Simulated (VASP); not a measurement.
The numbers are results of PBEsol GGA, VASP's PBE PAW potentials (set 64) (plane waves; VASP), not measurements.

A VASP calculation is set up with these files.

KPOINTS:
```
Automatic mesh
0
Gamma
17 17 17
0 0 0
```

**INCAR**
```
ALGO = Normal
EDIFF = 1E-6
EDIFFG = -0.02
ENCUT = 500
GGA = PS
IBRION = 2
ISIF = 3
ISMEAR = 1
LASPH = .True.
LCHARG = .False.
LMAXMIX = 4
LREAL = .False.
LWAVE = .False.
NELM = 100
NSW = 40
PREC = Accurate
SIGMA = 0.1
SYSTEM = Cu
```

POSCAR:
```
Cu
1
   -0.0000000000     1.7843135735     1.7843135735
    1.7843135735    -0.0000000000     1.7843135735
    1.7843135735     1.7843135735     0.0000000000
Cu
1
Direct
  0.0000000000   1.0000000000   0.0000000000
```

POTCAR, in this order: Cu (PBE.64 set). Program: vasp_std.

Output

### OSZICAR
```
       N       E                     dE             d eps       ncg     rms          rms(c)
DAV:   1     0.343524418433E+02    0.34352E+02   -0.56092E+03  3058   0.201E+03
DAV:   2    -0.500353723327E+01   -0.39356E+02   -0.37105E+02  2981   0.194E+02
DAV:   3    -0.540554478472E+01   -0.40201E+00   -0.40064E+00  3579   0.289E+01
DAV:   4    -0.540810412665E+01   -0.25593E-02   -0.25591E-02  3524   0.206E+00
DAV:   5    -0.540813272716E+01   -0.28601E-04   -0.28601E-04  3575   0.174E-01    0.843E+00
DAV:   6    -0.473543581864E+01    0.67270E+00   -0.19948E+01  3121   0.105E+02    0.415E+00
DAV:   7    -0.432262043490E+01    0.41282E+00   -0.29826E+00  3151   0.402E+01    0.611E-01
DAV:   8    -0.430905976184E+01    0.13561E-01   -0.56647E-03  3229   0.128E+00    0.292E-01
DAV:   9    -0.430749339189E+01    0.15664E-02   -0.95427E-03  3324   0.207E+00    0.209E-02
DAV:  10    -0.430750239963E+01   -0.90077E-05   -0.22662E-05  3915   0.843E-02    0.929E-03
DAV:  11    -0.430750313277E+01   -0.73314E-06   -0.19454E-06  2276   0.335E-02
   1 F= -.43075031E+01 E0= -.43075221E+01  d E =-.430750E+01
       N       E                     dE             d eps       ncg     rms          rms(c)
DAV:   1    -0.430994746236E+01   -0.24451E-02   -0.47035E-02  3119   0.559E+00    0.407E-01
DAV:   2    -0.430833124168E+01    0.16162E-02   -0.36554E-02  3120   0.437E+00    0.160E-01
DAV:   3    -0.430759075897E+01    0.74048E-03   -0.56317E-03  3096   0.176E+00    0.563E-02
DAV:   4    -0.430752671290E+01    0.64046E-04   -0.73324E-05  3931   0.105E-01    0.131E-03
DAV:   5    -0.430752659185E+01    0.12105E-06   -0.42463E-07  1850   0.117E-02
   2 F= -.43075266E+01 E0= -.43075427E+01  d E =-.234591E-04
```

OUTCAR:
```
------------------------ aborting loop because EDIFF is reached ----------------------------------------
  FORCE on cell =-STRESS in cart. coord.  units (eV):
  Direction    XX          YY          ZZ          XY          YZ          ZX
  --------------------------------------------------------------------------------------
  Total        0.0110055      0.0110055      0.0110055      0.0000000      0.0000000      0.0000000
  in kB        1.5569199      1.5569199      1.5569199      0.0000000      0.0000000      0.0000000
  external PRESSURE =       1.5569199 kB  Pullay stress =       0.0000000 kB
  volume of cell :       11.33
      direct lattice vectors                 reciprocal lattice vectors
     0.000000000  1.782411113  1.782411113    -0.280518897  0.280518897  0.280518897
     1.782411113  0.000000000  1.782411113     0.280518897 -0.280518897  0.280518897
     1.782411113  1.782411113 -0.000000000     0.280518897  0.280518897 -0.280518897
 POSITION                                       TOTAL-FORCE (eV/Angst)
 -----------------------------------------------------------------------------------
      1.78241      0.00000      1.78241         0.000000     -0.000000     -0.000000
 -----------------------------------------------------------------------------------
    total drift:                                0.000000     -0.000000      0.000000
  FREE ENERGIE OF THE ION-ELECTRON SYSTEM (eV)
  ---------------------------------------------------
  free  energy   TOTEN  =        -4.3075265918 eV

  energy  without entropy=       -4.3075749381  energy(sigma->0) =       -4.30754271

 reached required accuracy - stopping structural energy minimisation
```
(Selected blocks of OUTCAR.)

**CONTCAR**
```
Cu
   1.00000000000000
     0.0000000000000000    1.7824111131122558    1.7824111131122558
     1.7824111131122558    0.0000000000000000    1.7824111131122558
     1.7824111131122558    1.7824111131122558   -0.0000000000000000
  Cu
     1
Direct
     0.0000000000000000    1.0000000000000000    0.0000000000000000
```

### OUTCAR
```
 val. band max:        7.8691924511   @ k =   0.4706   0.1765   0.0000

 cond. band min:       8.0415882758   @ k =  -0.3529   0.1765   0.0000


 Fermi energy:         8.0299039118

 k-point     1 :       0.0000    0.0000    0.0000
  band No.  band energies     occupation
      1      -1.7848      2.00000
      2       4.7617      2.00000
      3       4.7617      2.00000
      4       4.7617      2.00000
      5       5.6488      2.00000
      6       5.6488      2.00000
      7      30.8482      0.00000
      8      33.7890      0.00000
      9      33.7890      0.00000

 k-point     2 :       0.0588    0.0000    0.0000
  band No.  band energies     occupation
      1      -1.6548      2.00000
      2       4.7326      2.00000
      3       4.7872      2.00000
      4       4.7872      2.00000
      5       5.6385      2.00000
      6       5.6385      2.00000
      7      30.1580      0.00000
      8      32.2625      0.00000
      9      33.3809      0.00000

 k-point     3 :       0.1176    0.0000    0.0000
  band No.  band energies     occupation
      1      -1.2699      2.00000
      2       4.6548      2.00000
      3       4.8521      2.00000
      4       4.8521      2.00000
      5       5.6187      2.00000
      6       5.6187      2.00000
      7      27.5462      0.00000
      8      31.6072      0.00000
      9      32.6606      0.00000

 k-point     4 :       0.1765    0.0000    0.0000
  band No.  band energies     occupation
      1      -0.6480      2.00000
      2       4.5561      2.00000
      3       4.9185      2.00000
      4       4.9185      2.00000
      5       5.6248      2.00000
      6       5.6248      2.00000
      7      24.4575      0.00000
      8      31.3020      0.00000
      9      31.9942      0.00000

 k-point     5 :       0.2353    0.0000    0.0000
  band No.  band energies     occupation
      1       0.1703      2.00000
      2       4.4877      2.00000
      3       4.9353      2.00000
...
```

The crystal is elemental Cu in the fcc structure, a metal. The printed band maximum and minimum are only the levels next to the Fermi energy on this k-mesh, not the edges of a gap. This run relaxes it. Symmetry was kept, so distortions that lower it aren't found.
